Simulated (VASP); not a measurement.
# AgF (P6_3/mmc) in VASP: a series of runs, part 2 of 2

VASP 6.6.1. The steps go on from the part before.

**3. Single point, r2SCAN**

This run uses another cell than the first one, of 11.78 Å³/atom.

Input file POSCAR:

```
AgF
1.0
    2.8156143284      0.0000000000      0.0000000000
   -1.4078071642      2.4383935356      0.0000000000
    0.0000000000      0.0000000000      6.8612885016
Ag F
2 2
Direct
    0.0000000000      0.0000000000      0.0000000000
    0.0000000000      0.0000000000      0.5000000000
    0.3333333333      0.6666666667      0.2500000000
    0.6666666667      0.3333333333      0.7500000000
```

Input file INCAR.step1:

```
PREC = Accurate
ENCUT = 660
ISMEAR = -1
SIGMA = 0.02
LREAL = F
LASPH = T
NELM = 120
NBANDS = 26
GGA = PE
ALGO = Normal
EDIFF = 1E-5
LWAVE = T
LCHARG = F
GGA_COMPAT = F
```

Input file INCAR.step2:

```
PREC = Accurate
ENCUT = 660
EDIFF = 1E-6
ISMEAR = -1
SIGMA = 0.02
LREAL = F
LASPH = T
NELM = 120
ALGO = Normal
ISIF = 2
LWAVE = F
LCHARG = F
METAGGA = R2SCAN
LMIXTAU = T
NBANDS = 26
ISTART = 1
GGA_COMPAT = F
```

Input file KPOINTS:

```
Automatic mesh
0
Gamma
  6 6 3
```

Potentials or basis: VASP PAW PBE potentials, release 64 (Ag, F).

Run with:

```
$ cat potpaw_PBE.64/Ag/POTCAR potpaw_PBE.64/F/POTCAR > POTCAR
$ cp INCAR.step1 INCAR
$ mpirun -np 1 vasp_std > vasp.out
$ cp INCAR.step2 INCAR
$ mpirun -np 1 vasp_std > vasp.out
```

OUTCAR:

```text
PREC = Accurate
   ENCUT = 660
   EDIFF = 1E-6
   ISMEAR = -1
   LREAL = F
   LASPH = T
   NELM = 120
   ISIF = 2
   METAGGA = R2SCAN
   ISTART = 1

 ion  position               nearest neighbor table
   1  0.000  0.000  0.000-   3 2.36   4 2.36   3 2.36   4 2.36   4 2.36   3 2.36   2 3.43   2 3.43

   2  0.000  0.000  0.500-   3 2.36   4 2.36   3 2.36   4 2.36   4 2.36   3 2.36   1 3.43   1 3.43

   3  0.333  0.667  0.250-   1 2.36   2 2.36   1 2.36   2 2.36   1 2.36   2 2.36
   4  0.667  0.333  0.750-   1 2.36   2 2.36   1 2.36   2 2.36   1 2.36   2 2.36

  LATTYP: Found a hexagonal cell.
 ALAT       =     2.8156143284
 C/A-ratio  =     2.4368708571

  Lattice vectors:

 A1 = (   2.8156143284,   0.0000000000,   0.0000000000)
 A2 = (  -1.4078071642,   2.4383935356,   0.0000000000)
 A3 = (   0.0000000000,   0.0000000000,   6.8612885016)

Analysis of symmetry for initial positions (statically):
=====================================================================
 Subroutine PRICEL returns:
 Original cell was already a primitive cell.

 Routine SETGRP: Setting up the symmetry group for a
 hexagonal supercell.

 Subroutine GETGRP returns: Found 24 space group operations
 (whereof 12 operations were pure point group operations)
 out of a pool of 24 trial point group operations.

The static configuration has the point symmetry D_3d.
 The point group associated with its full space group is D_6h.

Analysis of symmetry for dynamics (positions and initial velocities):
=====================================================================
 Subroutine PRICEL returns:
 Original cell was already a primitive cell.

 Routine SETGRP: Setting up the symmetry group for a
 hexagonal supercell.

 Subroutine GETGRP returns: Found 24 space group operations
 (whereof 12 operations were pure point group operations)
 out of a pool of 24 trial point group operations.

The dynamic configuration has the point symmetry D_3d.
 The point group associated with its full space group is D_6h.

[... 109 lines left out ...]
   IMIX   =      4    mixing-type and parameters
     AMIX     =   0.40;   BMIX     =  1.00
     AMIX_MAG =   1.60;   BMIX_MAG =  1.00
  volume/ion in A,a.u.               =      11.78        79.47
  Fermi-wavevector in a.u.,A,eV,Ry     =   1.496746  2.828440 30.480434  2.240249
  Thomas-Fermi vector in A             =   2.608723
   LORBIT       =      0    0 simple, 1 ext, 2 COOP (PROOUT), +10 PAW based schemes
   METAGGA = R2SCAN    functional components
   LHFCALC =     F    Hartree Fock is set to
   AEXX    =    0.0000 exact exchange contribution
   IVDW    =     0    specifies the selected vdW correction
   LEPSILON=     F    determine dielectric tensor
   LRPA    =     F    only Hartree local field effects (RPA)
 non-spin polarized calculation
  energy-cutoff  :      660.00
  volume of cell :       47.11
 maximum number of plane-waves:      1824
 NGX is ok and might be reduce to    24
   NGX = 11   NGY = 11   NGZ = 29

 number of electron      36.0000003 magnetization

 Free energy of the ion-electron system (eV)
  ---------------------------------------------------
  ext. energy  EPLUGINS =         0.00000000
  ---------------------------------------------------
  free energy    TOTEN  =       -52.90941326 eV

  energy without entropy =      -52.90873829  energy(sigma->0) =      -52.90907577

 E-fermi :   5.5653     XC(G=0): -12.7364

 val. band max:        5.5269652402   @ k =   0.5000  -0.0000   0.0000
 cond. band min:       5.5746135198   @ k =   0.0000   0.0000   0.0000
 fundamental gap:      0.0476482796
 Fermi energy:         5.5652844602

 k-point     1 :       0.0000    0.0000    0.0000
  band No.  band energies     occupation
      1     -18.6953      2.00000
      2     -18.5585      2.00000
      3      -1.6471      2.00000
      4       0.6237      2.00000
      5       1.1687      2.00000
      6       1.3068      2.00000
[... 395 lines left out ...]
     25      20.0054      0.00000
     26      21.7898      0.00000

------------------------ aborting loop because EDIFF is reached ----------------------------------------

  FORCE on cell =-STRESS in cart. coord.  units (eV):
  Direction    XX          YY          ZZ          XY          YZ          ZX
  --------------------------------------------------------------------------------------
  -------------------------------------------------------------------------------------
  Total        5.9419616      5.9419616      6.0456449      0.0000000     -0.0000000      0.0000000
  in kB      202.0960271    202.0960271    205.6224687      0.0000000     -0.0000000      0.0000000
  external PRESSURE =     203.2715076 kB  Pullay stress =       0.0000000 kB

 VOLUME and BASIS-vectors are now :
 -----------------------------------------------------------------------------
  energy-cutoff  :      660.00
  volume of cell :       47.11
      direct lattice vectors                 reciprocal lattice vectors
     2.815614328  0.000000000  0.000000000     0.355162278  0.205053037  0.000000000
    -1.407807164  2.438393536  0.000000000     0.000000000  0.410106074  0.000000000
     0.000000000  0.000000000  6.861288502     0.000000000  0.000000000  0.145745220

 POSITION                                       TOTAL-FORCE (eV/Angst)
 -----------------------------------------------------------------------------------
      0.00000      0.00000      0.00000         0.000000      0.000000     -0.000000
      0.00000      0.00000      3.43064         0.000000      0.000000     -0.000000
     -0.00000      1.62560      1.71532         0.000000     -0.000000     -0.000000
      1.40781      0.81280      5.14597        -0.000000      0.000000      0.000000
 -----------------------------------------------------------------------------------
    total drift:                               -0.000000      0.000000      0.000000

  FREE ENERGIE OF THE ION-ELECTRON SYSTEM (eV)
  ---------------------------------------------------
  free  energy   TOTEN  =       -52.9094132611 eV

  energy  without entropy=      -52.9087382868  energy(sigma->0) =      -52.90907577
```

OUTCAR.step1:

```text
PREC = Accurate
   ENCUT = 660
   ISMEAR = -1
   LREAL = F
   LASPH = T
[... 625 lines left out ...]
      0.00000      0.00000      0.00000        -0.000000      0.000000      0.000000
      0.00000      0.00000      3.43064         0.000000      0.000000      0.000000
     -0.00000      1.62560      1.71532        -0.000000      0.000000     -0.000000
      1.40781      0.81280      5.14597         0.000000     -0.000000      0.000000
 -----------------------------------------------------------------------------------
    total drift:                               -0.000000      0.000000      0.000000

  FREE ENERGIE OF THE ION-ELECTRON SYSTEM (eV)
  ---------------------------------------------------
  free  energy   TOTEN  =       -12.0019851359 eV

  energy  without entropy=      -12.0012673202  energy(sigma->0) =      -12.00162623
```

Wall time 79 s (1 thread of Intel Xeon (Emerald Rapids), shared host); peak memory 0.2 GiB.

Results:

```yaml
Free_energy: -52.9094 eV
Pressure: 20.3 GPa
Band_gap_on_the_k_mesh: 0.05 eV (least direct gap 0.77 eV)
```

Levels at points of the mesh, in eV from the valence-band top:
| k point | band 14 | band 15 | band 16 | band 17 | band 18 | band 19 | band 20 | band 21 | band 22 | band 23 |
| --- | --- | --- | --- | --- | --- | --- | --- | --- | --- | --- |
| (0.00, 0.00, 0.00) | -2.37 | -1.47 | -1.47 | -0.73 | -0.73 | 0.05 | 4.56 | 6.84 | 13.72 | 16.31 |
| (0.50, 0.00, 0.00) | -0.98 | -0.91 | -0.64 | -0.32 | 0.00 | 5.43 | 6.80 | 8.88 | 9.02 | 13.14 |

Caveat: the k points lie up to 0.43 Å⁻¹ apart; semilocal functionals underestimate gaps, and a narrow one can read as zero; the PAW data sets were made with another functional, which shifts forces and pressure a little. A k mesh can miss the band edges.

**4. Single point, r2SCAN**

This run uses another cell than the first one, of 13.29 Å³/atom.

Input file POSCAR:

```
AgF
1.0
    3.0041275764      0.0000000000      0.0000000000
   -1.5020637882      2.6016507974      0.0000000000
    0.0000000000      0.0000000000      6.8016500842
Ag F
2 2
Direct
    0.0000000000      0.0000000000      0.0000000000
    0.0000000000      0.0000000000      0.5000000000
    0.3333333333      0.6666666667      0.2500000000
    0.6666666667      0.3333333333      0.7500000000
```

Input file INCAR.step1:

```
PREC = Accurate ; ENCUT = 660
ISMEAR = -1 ; SIGMA = 0.02
LREAL = F ; LASPH = T
NELM = 120 ; NBANDS = 26
GGA = PE ; ALGO = Normal
EDIFF = 1E-5 ; LWAVE = T
LCHARG = F ; GGA_COMPAT = F
```

Input file INCAR.step2:

```
PREC = Accurate ; ENCUT = 660
EDIFF = 1E-6 ; ISMEAR = -1
SIGMA = 0.02 ; LREAL = F
LASPH = T ; NELM = 120
ALGO = Normal ; ISIF = 2
LWAVE = F ; LCHARG = F
METAGGA = R2SCAN ; LMIXTAU = T
NBANDS = 26 ; ISTART = 1
GGA_COMPAT = F
```

KPOINTS is that of step 3.

Run with:

```
$ cat potpaw_PBE.64/Ag/POTCAR potpaw_PBE.64/F/POTCAR > POTCAR
$ cp INCAR.step1 INCAR
$ mpirun -np 1 vasp_std > vasp.out
$ cp INCAR.step2 INCAR
$ mpirun -np 1 vasp_std > vasp.out
```

Run time: 1.7 min. Hardware: 1 thread of Intel Xeon 8481C, shared host; peak memory 0.22 GiB.

The run converged. Its results:

```yaml
Free_energy: -53.3588 eV
Pressure: 4.9 GPa
Band_gap_on_the_k_mesh: zero (bands 18 and 19 overlap by 0.01 eV)
```

Stress tensor (GPa, compression positive):
```
4.75 0.00 0.00
0.00 4.75 0.00
0.00 0.00 5.07
```

Levels at points of the mesh, in eV from the Fermi level:
| k point | band 16 | band 17 | band 18 | band 19 | band 20 | band 21 |
| --- | --- | --- | --- | --- | --- | --- |
| (0.00, 0.00, 0.00) | -1.33 | -0.61 | -0.61 | -0.03 | 4.51 | 6.31 |
| (0.50, 0.00, 0.00) | -0.74 | -0.26 | -0.02 | 5.42 | 7.00 | 7.69 |

Caveat: the k points lie up to 0.40 Å⁻¹ apart; semilocal functionals underestimate gaps, and a narrow one can read as zero; the PAW data sets were made with another functional, which shifts forces and pressure a little.

**5. The runs side by side**

```csv
cell,gap on the mesh (eV),pressure (GPa)
"a = 2.920, b = 2.920, c = 6.849 Å, angles 90.0, 90.0, 120.0°, 4 atoms",0.01,10.1
"a = 2.816, b = 2.816, c = 6.861 Å, angles 90.0, 90.0, 120.0°, 4 atoms",0.05,20.3
"a = 3.004, b = 3.004, c = 6.802 Å, angles 90.0, 90.0, 120.0°, 4 atoms",none,4.9
```

Alike in all rows: task single point; level r2SCAN; potentials or basis VASP PAW PBE potentials, release 64 (Ag, F); no spin polarisation; k mesh 6 × 6 × 3; cutoff (eV) 660; smearing fermi-dirac 0.02 eV.

Caveats: some runs use coarse meshes; semilocal functionals underestimate gaps, and a narrow one can read as zero; the PAW data sets were made with another functional, which shifts forces and pressure a little; the cell stands under pressure (at least some runs); the smearing spreads over this small gap (at least some runs).

Total energies depend on the potentials used, so only differences within one code and one set of settings carry meaning.

The gap in the log of VASP goes by the Fermi energy; the results here count the filled bands.